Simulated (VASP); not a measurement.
# K2Pt (Fm-3m) in VASP: further runs, part 2 of 2

VASP 6.6.1.

**3. Single point, PBEsol (14.42 Å³/atom)**

The input, INCAR:

```
SYSTEM = K2Pt
PREC     = Accurate       ! precision mode
ENCUT    = 520            ! plane-wave cutoff, eV
EDIFF    = 1E-6           ! SCF threshold, eV
ISMEAR   = -1             ! smearing method
SIGMA    = 0.03           ! smearing width, eV
LREAL    = .FALSE.        ! projectors in reciprocal space
LASPH    = .TRUE.         ! aspherical terms in the spheres
NELM     = 60             ! most SCF steps
ALGO     = Normal         ! electronic algorithm
ISIF     = 2              ! what is computed and relaxed
LWAVE    = .FALSE.        ! write WAVECAR
LCHARG   = .FALSE.        ! write CHGCAR
GGA      = PS             ! functional
NBANDS   = 21             ! bands
```

The input, KPOINTS:

```
regular mesh
0
G
  7 7 7
  0 0 0
```

The input, POSCAR:

```
K2Pt
1.0
    0.0000000000      2.7862058637      2.7862058637
    2.7862058637      0.0000000000      2.7862058637
    2.7862058637      2.7862058637      0.0000000000
K Pt
2 1
Direct
    0.7500000000      0.7500000000      0.7500000000
    0.2500000000      0.2500000000      0.2500000000
    0.0000000000      0.0000000000      0.0000000000
```

Potentials or basis: VASP PAW PBE potentials, release 64 (K_sv, Pt).

Command:

```
$ cat potpaw_PBE.64/K_sv/POTCAR potpaw_PBE.64/Pt/POTCAR > POTCAR
$ mpirun -np 1 vasp_std > vasp.out
```

OUTCAR:

```text
SYSTEM = K2Pt
   PREC = Accurate
   ENCUT = 520
   EDIFF = 1E-6
   ISMEAR = -1
   LREAL = .FALSE.
   LASPH = .TRUE.
   NELM = 60
   ISIF = 2
   GGA = PS

 ion  position               nearest neighbor table
   1  0.750  0.750  0.750-   3 2.41   3 2.41   3 2.41   3 2.41   2 2.79   2 2.79   2 2.79   2 2.79
                             2 2.79   2 2.79
   2  0.250  0.250  0.250-   3 2.41   3 2.41   3 2.41   3 2.41   1 2.79   1 2.79   1 2.79   1 2.79
                             1 2.79   1 2.79
   3  0.000  0.000  0.000-   1 2.41   2 2.41   1 2.41   1 2.41   1 2.41   2 2.41   2 2.41   2 2.41

  LATTYP: Found a face centered cubic cell.
[... 670 lines left out ...]
  --------------------------------------------------------------------------------------
  -------------------------------------------------------------------------------------
  Total       30.8986890     30.8986890     30.8986890      0.0000000     -0.0000000      0.0000000
  in kB     1144.4083913   1144.4083913   1144.4083913      0.0000000     -0.0000000      0.0000000
  external PRESSURE =    1144.4083913 kB  Pullay stress =       0.0000000 kB

 VOLUME and BASIS-vectors are now :
 -----------------------------------------------------------------------------
  energy-cutoff  :      520.00
  volume of cell :       43.26
      direct lattice vectors                 reciprocal lattice vectors
     0.000000000  2.786205864  2.786205864    -0.179455512  0.179455512  0.179455512
     2.786205864  0.000000000  2.786205864     0.179455512 -0.179455512  0.179455512
     2.786205864  2.786205864  0.000000000     0.179455512  0.179455512 -0.179455512

 POSITION                                       TOTAL-FORCE (eV/Angst)
 -----------------------------------------------------------------------------------
      4.17931      4.17931      4.17931        -0.000000      0.000000      0.000000
      1.39310      1.39310      1.39310         0.000000     -0.000000     -0.000000
      0.00000      0.00000      0.00000        -0.000000     -0.000000     -0.000000
 -----------------------------------------------------------------------------------
    total drift:                               -0.000000     -0.000000      0.000000

  FREE ENERGIE OF THE ION-ELECTRON SYSTEM (eV)
  ---------------------------------------------------
  free  energy   TOTEN  =         0.7983240740 eV

  energy  without entropy=        0.7994512233  energy(sigma->0) =        0.79888765
```

stdout:

```text
POSCAR found type information on POSCAR K Pt
 POSCAR found :  2 types and       3 ions
 scaLAPACK will be used
 -----------------------------------------------------------------------------
|                                                                             |
|                                                                             |
|     You enforced a specific xc type in the INCAR file but a different       |
|     I HOPE YOU KNOW WHAT YOU ARE DOING!                                     |
|                                                                             |
 -----------------------------------------------------------------------------

 LDA part: xc-table for (Slater+PW92), standard interpolation
 POSCAR, INCAR and KPOINTS ok, starting setup
 FFT: planning ... GRIDC
 FFT: planning ... GRID_SOFT
 FFT: planning ... GRID
 WAVECAR not read
 entering main loop
```

It took 25 s on 1 thread of Intel Xeon Platinum 8259CL at 2.50GHz (Skylake/Cascade Lake), shared host; peak memory 0.17 GiB.

What came out:

```yaml
Free_energy: 0.7983 eV
Pressure: 114.4 GPa
```

Caveat: the cell stands under pressure; the PAW data sets were made with another functional, which shifts forces and pressure a little; spin-orbit coupling is left out, which moves the levels of the heavy elements.

**4. Single point, PBEsol (16.22 Å³/atom)**

This run uses another cell than the first one, of 16.22 Å³/atom.

The input, INCAR:

```
PREC = Accurate
ENCUT = 520
EDIFF = 1E-6
ISMEAR = -1
SIGMA = 0.03
LREAL = F
LASPH = T
NELM = 80
ALGO = Normal
ISIF = 2
LWAVE = F
LCHARG = T
GGA = PS
LELF = T
LVHAR = T
NBANDS = 21
```

The input, KPOINTS:

```
regular mesh
0
Gamma
  7 7 7
```

The input, POSCAR:

```
K2Pt
1.0
    0.0000000000      2.8977708724      2.8977708724
    2.8977708724      0.0000000000      2.8977708724
    2.8977708724      2.8977708724      0.0000000000
K Pt
2 1
Direct
    0.7500000000      0.7500000000      0.7500000000
    0.2500000000      0.2500000000      0.2500000000
    0.0000000000      0.0000000000      0.0000000000
```

Command:

```
$ cat potpaw_PBE.64/K_sv/POTCAR potpaw_PBE.64/Pt/POTCAR > POTCAR
$ mpirun -np 1 vasp_std > vasp.out
```

It took 23 s on 1 thread of Intel Xeon Platinum 8259CL at 2.50GHz (Skylake/Cascade Lake), shared host; peak memory 0.17 GiB.

It converged, with:

```
Free energy            : -2.3559 eV
Pressure               : 75.3 GPa
Band gap on the k mesh : 0.79 eV (least direct gap 1.38 eV)
```

Levels at points of the mesh, in eV from the valence-band top:
| k point | band 12 | band 13 | band 14 | band 15 | band 16 | band 17 |
| --- | --- | --- | --- | --- | --- | --- |
| (0.00, 0.00, 0.00) | -1.53 | -1.53 | -1.53 | 1.73 | 1.73 | 1.73 |

Caveat: the cell stands under pressure; the PAW data sets were made with another functional, which shifts forces and pressure a little; spin-orbit coupling is left out, which moves the levels of the heavy elements; an odd mesh through Γ misses points on the zone boundary, where band edges can lie.

**5. Single point, PBEsol (16.22 Å³/atom)**

This run uses another cell than the first one, of 16.22 Å³/atom.

The input, INCAR:

```
SYSTEM = K2Pt
  ALGO = Normal
  EDIFF = 1E-7
  ENCUT = 520
  GGA = PS
  ISIF = 2
  ISMEAR = -1
  LASPH = .TRUE.
  LCHARG = .TRUE.
  LELF = .TRUE.
  LREAL = .FALSE.
  LVHAR = .TRUE.
  LWAVE = .FALSE.
  NBANDS = 21
  NELM = 100
  PREC = Accurate
  SIGMA = 0.03
```

The input, KPOINTS:

```
k-points
0
G
  7 7 7
  0 0 0
```

POSCAR is that of step 4.

Command:

```
$ cat potpaw_PBE.64/K_sv/POTCAR potpaw_PBE.64/Pt/POTCAR > POTCAR
$ mpirun -np 1 vasp_std > vasp.out
```

Wall time 24 s (1 thread of Intel Xeon Platinum 8259CL at 2.50GHz (Skylake/Cascade Lake), shared host); peak memory 0.17 GiB.

The run converged. Its results:

* Free energy: -2.3559 eV
* Pressure: 75.4 GPa
* Band gap on the k mesh: 0.79 eV (least direct gap 1.38 eV)

Levels at points of the mesh, in eV from the valence-band top:
```
           k point  band 11  band 12  band 13  band 14  band 15  band 16  band 17  band 18
(0.00, 0.00, 0.00)    -3.61    -1.53    -1.53    -1.53     1.73     1.73     1.73     6.10
```

Caveat: the cell stands under pressure; the PAW data sets were made with another functional, which shifts forces and pressure a little; spin-orbit coupling is left out, which moves the levels of the heavy elements; an odd mesh through Γ misses points on the zone boundary, where band edges can lie.

**6. Single point, PBEsol (18.02 Å³/atom)**

This run uses another cell than the first one, of 18.02 Å³/atom.

The input, INCAR:

```
SYSTEM = K2Pt
PREC = Accurate
ENCUT = 520
EDIFF = 1E-6
ISMEAR = -1
SIGMA = 0.03
LREAL = .FALSE.
LASPH = .TRUE.
NELM = 60
ALGO = Normal
ISIF = 2
LWAVE = .FALSE.
LCHARG = .FALSE.
GGA = PS
NBANDS = 21
```

The input, KPOINTS:

```
Automatic mesh
0
G
  7 7 7
  0 0 0
```

The input, POSCAR:

```
K2Pt
1.0
    0.0000000000      3.0013492832      3.0013492832
    3.0013492832      0.0000000000      3.0013492832
    3.0013492832      3.0013492832      0.0000000000
K Pt
2 1
Direct
    0.7500000000      0.7500000000      0.7500000000
    0.2500000000      0.2500000000      0.2500000000
    0.0000000000      0.0000000000      0.0000000000
```

Potentials or basis: VASP PAW PBE potentials, release 64 (K_sv, Pt).

Command:

```
$ cat potpaw_PBE.64/K_sv/POTCAR potpaw_PBE.64/Pt/POTCAR > POTCAR
$ mpirun -np 1 vasp_std > vasp.out
```

Wall time 20 s (1 thread of Intel Xeon Platinum 8259CL at 2.50GHz (Skylake/Cascade Lake), shared host); peak memory 0.18 GiB.

It converged, with:

```yaml
Free_energy: -4.4546 eV
Pressure: 50.7 GPa
Band_gap_on_the_k_mesh: 1.30 eV (least direct gap 1.70 eV)
```

Levels at points of the mesh, in eV from the valence-band top:
| k point | band 12 | band 13 | band 14 | band 15 | band 16 | band 17 |
| --- | --- | --- | --- | --- | --- | --- |
| (0.00, 0.00, 0.00) | -1.13 | -1.13 | -1.13 | 2.34 | 2.34 | 2.34 |

Caveat: the cell stands under pressure; the PAW data sets were made with another functional, which shifts forces and pressure a little; spin-orbit coupling is left out, which moves the levels of the heavy elements; an odd mesh through Γ misses points on the zone boundary, where band edges can lie.

**7. Summary**

| cell | gap on the mesh (eV) | pressure (GPa) |
| --- | --- | --- |
| a = 3.940 Å, angles 60.0°, 3 atoms | - | 114.4 |
| a = 4.098 Å, angles 60.0°, 3 atoms | 0.79 | 75.4 |
| a = 4.245 Å, angles 60.0°, 3 atoms | 1.30 | 50.7 |

Alike in all rows: task single point; level PBEsol; potentials or basis VASP PAW PBE potentials, release 64 (K_sv, Pt); no spin polarisation; k mesh 7 × 7 × 7; cutoff (eV) 520; smearing fermi-dirac 0.03 eV.

Caveats: the cell stands under pressure; the PAW data sets were made with another functional, which shifts forces and pressure a little; spin-orbit coupling is left out, which moves the levels of the heavy elements; an odd mesh through Γ misses points on the zone boundary, where band edges can lie (at least some runs).

Absolute energies hang on the potentials; compare differences alone.
